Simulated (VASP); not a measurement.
# ZrGeS (P4/nmm) in VASP: settings compared, part 2 of 2

VASP 6.6.1. Earlier steps stand in the parts before.

## (3) Single point, r2SCAN

Contents of POSCAR:

```
ZrGeS
1.0
    3.5800800000      0.0000000000      0.0000000000
    0.0000000000      3.5800800000      0.0000000000
    0.0000000000      0.0000000000      7.8741920000
Ge Zr S
2 2 2
Direct
    0.0000000000      0.0000000000      0.0000000000
    0.5000000000      0.5000000000      0.0000000000
    0.0000000000      0.5000000000      0.2750000000
    0.5000000000      0.0000000000      0.7250000000
    0.0000000000      0.5000000000      0.6170000000
    0.5000000000      0.0000000000      0.3830000000
```

Contents of INCAR.step1:

```
  ALGO = Normal
  EDIFF = 1E-4
  ENCUT = 520
  GGA = PE
  ISMEAR = -1
  LASPH = True
  LCHARG = False
  LREAL = False
  LWAVE = True
  NBANDS = 41
  NELM = 60
  PREC = Accurate
  SIGMA = 0.1
```

Contents of INCAR.step2:

```
  ALGO = Normal
  EDIFF = 1E-7
  ENCUT = 520
  ISIF = 2
  ISMEAR = -1
  ISTART = 1
  LASPH = True
  LCHARG = False
  LMIXTAU = True
  LREAL = False
  LWAVE = False
  METAGGA = R2SCAN
  NBANDS = 41
  NELM = 60
  PREC = Accurate
  SIGMA = 0.1
```

Contents of KPOINTS:

```
k-points
0
Gamma
  5 5 3
```

Potentials or basis: VASP PAW PBE potentials, release 64 (Ge_d, Zr_sv, S).

Command:

```console
cat potpaw_PBE.64/Ge_d/POTCAR potpaw_PBE.64/Zr_sv/POTCAR potpaw_PBE.64/S/POTCAR > POTCAR
cp INCAR.step1 INCAR
mpirun -np 1 vasp_std > vasp.out
cp INCAR.step2 INCAR
mpirun -np 1 vasp_std > vasp.out
```

OUTCAR:

```text
EDIFF = 1E-7
   ENCUT = 520
   ISIF = 2
   ISMEAR = -1
   ISTART = 1
   LASPH = True
   LREAL = False
   METAGGA = R2SCAN
   NELM = 60
   PREC = Accurate

 ion  position               nearest neighbor table
   1  0.000  0.000  0.000-   2 2.53   2 2.53   2 2.53   2 2.53   3 2.81   4 2.81   4 2.81   3 2.81

   2  0.500  0.500  0.000-   1 2.53   1 2.53   1 2.53   1 2.53   4 2.81   4 2.81   3 2.81   3 2.81

   3  0.000  0.500  0.275-   6 2.67   6 2.67   6 2.67   6 2.67   5 2.69   1 2.81   2 2.81   2 2.81
                             1 2.81
   4  0.500  0.000  0.725-   5 2.67   5 2.67   5 2.67   5 2.67   6 2.69   1 2.81   1 2.81   2 2.81
                             2 2.81
   5  0.000  0.500  0.617-   4 2.67   4 2.67   4 2.67   4 2.67   3 2.69
   6  0.500  0.000  0.383-   3 2.67   3 2.67   3 2.67   3 2.67   4 2.69

  LATTYP: Found a simple tetragonal cell.
 ALAT       =     3.5800800000
 C/A-ratio  =     2.1994458224

  Lattice vectors:

 A1 = (   3.5800800000,   0.0000000000,   0.0000000000)
 A2 = (   0.0000000000,   3.5800800000,   0.0000000000)
 A3 = (   0.0000000000,   0.0000000000,   7.8741920000)

Analysis of symmetry for initial positions (statically):
=====================================================================
 Subroutine PRICEL returns:
 Original cell was already a primitive cell.

 Routine SETGRP: Setting up the symmetry group for a
 simple tetragonal supercell.

 Subroutine GETGRP returns: Found 16 space group operations
 (whereof  8 operations were pure point group operations)
 out of a pool of 16 trial point group operations.

The static configuration has the point symmetry D_2d.
 The point group associated with its full space group is D_4h.

Analysis of symmetry for dynamics (positions and initial velocities):
=====================================================================
 Subroutine PRICEL returns:
 Original cell was already a primitive cell.
[... 123 lines left out ...]
     AMIX     =   0.40;   BMIX     =  1.00
     AMIX_MAG =   1.60;   BMIX_MAG =  1.00
  volume/ion in A,a.u.               =      16.82       113.51
  Fermi-wavevector in a.u.,A,eV,Ry     =   1.406493  2.657887 26.915363  1.978223
  Thomas-Fermi vector in A             =   2.528848
   LORBIT       =      0    0 simple, 1 ext, 2 COOP (PROOUT), +10 PAW based schemes
   METAGGA = R2SCAN    functional components
   LHFCALC =     F    Hartree Fock is set to
   AEXX    =    0.0000 exact exchange contribution
   IVDW    =     0    specifies the selected vdW correction
   LEPSILON=     F    determine dielectric tensor
   LRPA    =     F    only Hartree local field effects (RPA)
 non-spin polarized calculation
  energy-cutoff  :      520.00
  volume of cell :      100.92
 maximum number of plane-waves:      2741
 NGX is ok and might be reduce to    28
   NGX = 13   NGY = 13   NGZ = 29

 number of electron      63.9999993 magnetization

 Free energy of the ion-electron system (eV)
  ---------------------------------------------------
  ext. energy  EPLUGINS =         0.00000000
  ---------------------------------------------------
  free energy    TOTEN  =       -96.91831867 eV

  energy without entropy =      -96.85157260  energy(sigma->0) =      -96.88494563

 E-fermi :  10.1751     XC(G=0): -12.5633

 val. band max:       10.1623063764   @ k =   0.4000   0.0000   0.0000
 cond. band min:      10.2956505630   @ k =   0.4000   0.0000   0.3333
 fundamental gap:      0.1333441865
 Fermi energy:        10.1751430886

 k-point     1 :       0.0000    0.0000    0.0000
  band No.  band energies     occupation
      1     -41.3747      2.00000
      2     -41.3719      2.00000
      3     -18.8348      2.00000
      4     -18.7567      2.00000
      5     -18.6831      2.00000
      6     -18.6831      2.00000
[... 517 lines left out ...]
     40      14.7433      0.00000
     41      15.0491      0.00000

------------------------ aborting loop because EDIFF is reached ----------------------------------------

  FORCE on cell =-STRESS in cart. coord.  units (eV):
  Direction    XX          YY          ZZ          XY          YZ          ZX
  --------------------------------------------------------------------------------------
  -------------------------------------------------------------------------------------
  Total        4.7533403      4.7533403      6.5597490      0.0000000     -0.0000000      0.0000000
  in kB       75.4602135     75.4602135    104.1373061      0.0000000     -0.0000000      0.0000000
  external PRESSURE =      85.0192444 kB  Pullay stress =       0.0000000 kB

 VOLUME and BASIS-vectors are now :
 -----------------------------------------------------------------------------
  energy-cutoff  :      520.00
  volume of cell :      100.92
      direct lattice vectors                 reciprocal lattice vectors
     3.580080000  0.000000000  0.000000000     0.279323367  0.000000000  0.000000000
     0.000000000  3.580080000  0.000000000     0.000000000  0.279323367  0.000000000
     0.000000000  0.000000000  7.874192000     0.000000000  0.000000000  0.126997157

 POSITION                                       TOTAL-FORCE (eV/Angst)
 -----------------------------------------------------------------------------------
      0.00000      0.00000      0.00000        -0.000000     -0.000000      0.000000
      1.79004      1.79004      0.00000         0.000000      0.000000      0.000000
      0.00000      1.79004      2.16540        -0.000000      0.000000      0.282100
      1.79004      0.00000      5.70879        -0.000000     -0.000000     -0.282100
      0.00000      1.79004      4.85838        -0.000000     -0.000000      0.332881
      1.79004      0.00000      3.01582        -0.000000     -0.000000     -0.332881
 -----------------------------------------------------------------------------------
    total drift:                                0.000000      0.000000     -0.000000

  FREE ENERGIE OF THE ION-ELECTRON SYSTEM (eV)
  ---------------------------------------------------
  free  energy   TOTEN  =       -96.9183186703 eV

  energy  without entropy=      -96.8515725972  energy(sigma->0) =      -96.88494563
```

OUTCAR.step1:

```text
EDIFF = 1E-4
   ENCUT = 520
   GGA = PE
   ISMEAR = -1
   LASPH = True
   LREAL = False
[... 755 lines left out ...]
      1.79004      0.00000      5.70879        -0.000000     -0.000000     -0.418600
      0.00000      1.79004      4.85838        -0.000000      0.000000      0.285144
      1.79004      0.00000      3.01582        -0.000000     -0.000000     -0.285144
 -----------------------------------------------------------------------------------
    total drift:                                0.000000      0.000000      0.000000

  FREE ENERGIE OF THE ION-ELECTRON SYSTEM (eV)
  ---------------------------------------------------
  free  energy   TOTEN  =       -41.0255005448 eV

  energy  without entropy=      -40.9551250002  energy(sigma->0) =      -40.99031277
```

It took 93 s on 1 thread of Intel Xeon 6975P-C (Granite Rapids), shared host; peak memory 0.24 GiB.

Results:

```
Free energy            : -96.9183 eV
Pressure               : 8.5 GPa
Largest force          : 0.333 eV/Å
Band gap on the k mesh : zero (bands 32 and 33 overlap by 0.31 eV)
```

Forces in eV/Å, atoms in the order of the input:
```
Ge   0.000  0.000  0.000
Ge   0.000  0.000  0.000
Zr   0.000  0.000  0.282
Zr   0.000  0.000 -0.282
S    0.000  0.000  0.333
S    0.000  0.000 -0.333
```

Caveat: the cell stands under pressure; the PAW data sets were made with another functional, which shifts forces and pressure a little.

The gap in the log of VASP goes by the Fermi energy; the results here count the filled bands.